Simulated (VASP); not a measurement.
These are PBE GGA with spin-orbit coupling, VASP's PBE PAW potentials (set 64) (plane waves; VASP 6.6.1) values and carry that method's errors.

The input files of a VASP run:

### KPOINTS
```
Automatic
0
Gamma
6 6 6
```

**INCAR**
```
SYSTEM=CdSe
PREC=Accurate; ENCUT=300; LREAL=.FALSE.
LASPH=.TRUE.
EDIFF=1E-6; NELM=100; ALGO=Normal
LMAXMIX=4
ISMEAR=0; SIGMA=0.01
GGA=PE; GGA_COMPAT=.FALSE.
MAGMOM=6*0.0; LSORBIT=.TRUE.; LNONCOLLINEAR=.TRUE.
ISIF=2
LWAVE=.FALSE.; LCHARG=.FALSE.; LORBIT=11
```

File POSCAR:
```
CdSe
1
    0.0000000000     3.0420240000     3.0420240000
    3.0420240000     0.0000000000     3.0420240000
    3.0420240000     3.0420240000     0.0000000000
Cd Se
1 1
Direct
  0.0000000000   0.0000000000   0.0000000000
  0.7500000000   0.7500000000   0.7500000000
```

POTCAR, in this order: Cd Se (PBE.64 set). Program: vasp_ncl.

The resulting files:

**OSZICAR**
```
       N       E                     dE             d eps       ncg     rms          rms(c)
DAV:   1     0.841860324804E+02    0.84186E+02   -0.65169E+03  1184   0.805E+02
DAV:   2    -0.219780426615E+01   -0.86384E+02   -0.84189E+02  1322   0.246E+02
DAV:   3    -0.586372022723E+01   -0.36659E+01   -0.36490E+01  1322   0.512E+01
DAV:   4    -0.588688534970E+01   -0.23165E-01   -0.23152E-01  1250   0.380E+00
DAV:   5    -0.588702530906E+01   -0.13996E-03   -0.13996E-03  1300   0.287E-01    0.685E+00
DAV:   6    -0.552811882522E+01    0.35891E+00   -0.57314E-01  1296   0.103E+01    0.525E+00
DAV:   7    -0.550761111126E+01    0.20508E-01   -0.22262E-01  1208   0.337E+00    0.227E+00
DAV:   8    -0.550731945349E+01    0.29166E-03   -0.16840E-02  1190   0.173E+00    0.860E-01
DAV:   9    -0.550744464488E+01   -0.12519E-03   -0.89318E-04  1252   0.286E-01    0.171E-01
DAV:  10    -0.550755951873E+01   -0.11487E-03   -0.75355E-04  1194   0.368E-01    0.389E-02
DAV:  11    -0.550763304872E+01   -0.73530E-04   -0.18594E-04  1182   0.189E-01    0.373E-02
DAV:  12    -0.550764185174E+01   -0.88030E-05   -0.30163E-05  1172   0.454E-02    0.770E-03
DAV:  13    -0.550764041814E+01    0.14336E-05   -0.36786E-06  1292   0.177E-02    0.266E-03
DAV:  14    -0.550764055207E+01   -0.13393E-06   -0.73131E-07   928   0.678E-03
   1 F= -.55076406E+01 E0= -.55076406E+01  d E =-.107720E-47  mag=    -0.0000    -0.0000     0.0000
```

### OUTCAR
```
------------------------ aborting loop because EDIFF is reached ----------------------------------------
  FORCE on cell =-STRESS in cart. coord.  units (eV):
  Direction    XX          YY          ZZ          XY          YZ          ZX
  --------------------------------------------------------------------------------------
  Total        1.0763718      1.0763718      1.0763718      0.0000000      0.0000000     -0.0000000
  in kB       30.6305649     30.6305649     30.6305649      0.0000000      0.0000000     -0.0000000
  external PRESSURE =      30.6305649 kB  Pullay stress =       0.0000000 kB
  volume of cell :       56.30
      direct lattice vectors                 reciprocal lattice vectors
     0.000000000  3.042024000  3.042024000    -0.164364252  0.164364252  0.164364252
     3.042024000  0.000000000  3.042024000     0.164364252 -0.164364252  0.164364252
     3.042024000  3.042024000  0.000000000     0.164364252  0.164364252 -0.164364252
  FREE ENERGIE OF THE ION-ELECTRON SYSTEM (eV)
  ---------------------------------------------------
  free  energy   TOTEN  =        -5.5076405521 eV

  energy  without entropy=       -5.5076405521  energy(sigma->0) =       -5.50764055

 total charge

# of ion       s       p       d       tot
------------------------------------------
    1        0.446   0.316   9.527  10.289
    2        1.443   2.395   0.022   3.860
--------------------------------------------------
tot          1.889   2.711   9.550  14.150

 magnetization (x)

# of ion       s       p       d       tot
------------------------------------------
    1        0.000   0.000   0.000   0.000
    2       -0.000   0.000   0.000   0.000
--------------------------------------------------
tot         -0.000   0.000   0.000   0.000

 magnetization (y)

# of ion       s       p       d       tot
------------------------------------------
    1        0.000   0.000  -0.000   0.000
    2       -0.000   0.000   0.000   0.000
--------------------------------------------------
tot         -0.000   0.000  -0.000   0.000

 magnetization (z)

# of ion       s       p       d       tot
------------------------------------------
    1       -0.000   0.000   0.000   0.000
    2       -0.000   0.000  -0.000   0.000
--------------------------------------------------
tot         -0.000   0.000   0.000   0.000

 Ion:    1  E_soc:     -0.0571139

 Ion:    2  E_soc:     -0.0392483
```
(Selected blocks of OUTCAR.)

At this cut-off the stress carries a Pulay error, which pulls relaxed volumes low.

The structure is zinc-blende CdSe from a computed database's entry, with the cell rescaled, so the pressure is that of a strained cell; how it stands against other phases isn't given here. The cell was not relaxed at this level. The run is one of a series of settings (GGA_COMPAT = .FALSE., LNONCOLLINEAR = .TRUE., LSORBIT = .TRUE., MAGMOM = 0.0 0.0 0.0 0.0 0.0 0.0, program vasp_ncl against the base run), some of them coarse on purpose.
